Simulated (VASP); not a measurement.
# Lu2Se3 (P6/mmm) in VASP: notebook, part 2 of 2

VASP 6.6.1.

## (3) Single point, PBE

File INCAR:

```
PREC = Accurate ; ENCUT = 520
EDIFF = 1E-7 ; ISMEAR = 0
SIGMA = 0.1 ; LREAL = F
LASPH = T ; NELM = 100
ALGO = Normal ; ISIF = 2
LWAVE = F ; LCHARG = T
GGA = PE ; LELF = T
LVHAR = T ; NBANDS = 42
```

File KPOINTS:

```
Automatic mesh
0
Gamma
  3 3 6
```

File POSCAR:

```
Lu2Se3
1.0
    7.3672207787      0.0000000000      0.0000000000
   -3.6836103893      6.3802003496      0.0000000000
    0.0000000000      0.0000000000      3.6630501242
Lu Se
2 3
Direct
    0.3333333333      0.6666666667      0.0000000000
    0.6666666667      0.3333333333      0.0000000000
    0.5000000000      0.0000000000      0.5000000000
    0.0000000000      0.5000000000      0.5000000000
    0.5000000000      0.5000000000      0.5000000000
```

Potentials or basis: VASP PAW PBE potentials, release 64 (Lu, Se).

Command:

```bash
> cat potpaw_PBE.64/Lu/POTCAR potpaw_PBE.64/Se/POTCAR > POTCAR
> mpirun -np 1 vasp_std > vasp.out
```

OUTCAR:

```text
PREC = Accurate
   ENCUT = 520
   EDIFF = 1E-7
   ISMEAR = 0
   LREAL = F
   LASPH = T
   NELM = 100
   ISIF = 2
   GGA = PE

 ion  position               nearest neighbor table
   1  0.333  0.667  0.000-   3 2.81   3 2.81   4 2.81   4 2.81   5 2.81   5 2.81
   2  0.667  0.333  0.000-   3 2.81   3 2.81   4 2.81   4 2.81   5 2.81   5 2.81
   3  0.500  0.000  0.500-   1 2.81   2 2.81   1 2.81   2 2.81
   4  0.000  0.500  0.500-   1 2.81   2 2.81   1 2.81   2 2.81
   5  0.500  0.500  0.500-   1 2.81   2 2.81   1 2.81   2 2.81

[... 729 lines left out ...]
  --------------------------------------------------------------------------------------
  -------------------------------------------------------------------------------------
  Total        0.1334582      0.1334582      0.2316800      0.0000000      0.0000000      0.0000000
  in kB        1.2418670      1.2418670      2.1558490      0.0000000      0.0000000      0.0000000
  external PRESSURE =       1.5465277 kB  Pullay stress =       0.0000000 kB

 VOLUME and BASIS-vectors are now :
 -----------------------------------------------------------------------------
  energy-cutoff  :      520.00
  volume of cell :      172.18
      direct lattice vectors                 reciprocal lattice vectors
     7.367220779  0.000000000  0.000000000     0.135736396  0.078367445  0.000000000
    -3.683610389  6.380200350  0.000000000     0.000000000  0.156734890  0.000000000
     0.000000000  0.000000000  3.663050124     0.000000000  0.000000000  0.272996537

 POSITION                                       TOTAL-FORCE (eV/Angst)
 -----------------------------------------------------------------------------------
     -0.00000      4.25347      0.00000         0.000000      0.000000      0.000000
      3.68361      2.12673      0.00000        -0.000000      0.000000      0.000000
      3.68361      0.00000      1.83153        -0.000000      0.000000      0.000000
     -1.84181      3.19010      1.83153        -0.000000      0.000000      0.000000
      1.84181      3.19010      1.83153        -0.000000      0.000000      0.000000
 -----------------------------------------------------------------------------------
    total drift:                                0.000000     -0.000000     -0.000000

  FREE ENERGIE OF THE ION-ELECTRON SYSTEM (eV)
  ---------------------------------------------------
  free  energy   TOTEN  =       -27.5683532989 eV

  energy  without entropy=      -27.5659625621  energy(sigma->0) =      -27.56715793
```

OSZICAR:

```text
N       E                     dE             d eps       ncg     rms          rms(c)
DAV:   1     0.657235713685E+03    0.65724E+03   -0.26240E+04  1368   0.451E+03
DAV:   2     0.864697168873E+02   -0.57077E+03   -0.54347E+03  1144   0.787E+02
DAV:   3    -0.164645577275E+02   -0.10293E+03   -0.10072E+03  1128   0.187E+02
DAV:   4    -0.280068499028E+02   -0.11542E+02   -0.11457E+02  1576   0.544E+01
DAV:   5    -0.288406948429E+02   -0.83384E+00   -0.82933E+00  1632   0.118E+01    0.992E+00
DAV:   6    -0.276344145786E+02    0.12063E+01   -0.30426E+00  1862   0.449E+01    0.529E+00
DAV:   7    -0.275662363359E+02    0.68178E-01   -0.19768E+00  1504   0.721E+00    0.203E+00
DAV:   8    -0.275627500866E+02    0.34862E-02   -0.29852E-01  1408   0.727E+00    0.433E-01
DAV:   9    -0.275640934391E+02   -0.13434E-02   -0.31891E-02  1400   0.279E+00    0.175E-01
DAV:  10    -0.275673127944E+02   -0.32194E-02   -0.11846E-02  1670   0.556E-01    0.140E-01
DAV:  11    -0.275685435099E+02   -0.12307E-02   -0.34586E-03  1276   0.816E-01    0.994E-02
DAV:  12    -0.275683431037E+02    0.20041E-03   -0.11412E-03  1440   0.504E-01    0.302E-02
DAV:  13    -0.275683505597E+02   -0.74560E-05   -0.24658E-04  1346   0.112E-01    0.163E-02
DAV:  14    -0.275683539199E+02   -0.33602E-05   -0.33237E-05  1432   0.293E-02    0.945E-03
DAV:  15    -0.275683528978E+02    0.10221E-05   -0.50787E-06  1588   0.339E-02    0.362E-03
DAV:  16    -0.275683532111E+02   -0.31326E-06   -0.17016E-06  1320   0.167E-02    0.956E-04
DAV:  17    -0.275683532989E+02   -0.87774E-07   -0.42004E-07  1028   0.384E-03
   1 F= -.27568353E+02 E0= -.27567158E+02  d E =-.239074E-02
```

stdout:

```text
POSCAR found type information on POSCAR LuSe
 POSCAR found :  2 types and       5 ions
 scaLAPACK will be used
 LDA part: xc-table for (Slater+PW92), standard interpolation
 POSCAR, INCAR and KPOINTS ok, starting setup
 FFT: planning ... GRIDC
 FFT: planning ... GRID_SOFT
 FFT: planning ... GRID
 WAVECAR not read
 entering main loop
```

It took 75 s on 1 thread of AMD EPYC 9R45 (Zen 5), shared host; peak memory 0.28 GiB.

Results:

```
Free energy            : -27.5684 eV
Pressure               : 0.2 GPa
Band gap on the k mesh : zero (bands 34 and 35 overlap by 0.05 eV)
```

Caveat: semilocal functionals underestimate gaps, and a narrow one can read as zero; spin-orbit coupling is left out, which moves the levels of the heavy elements.
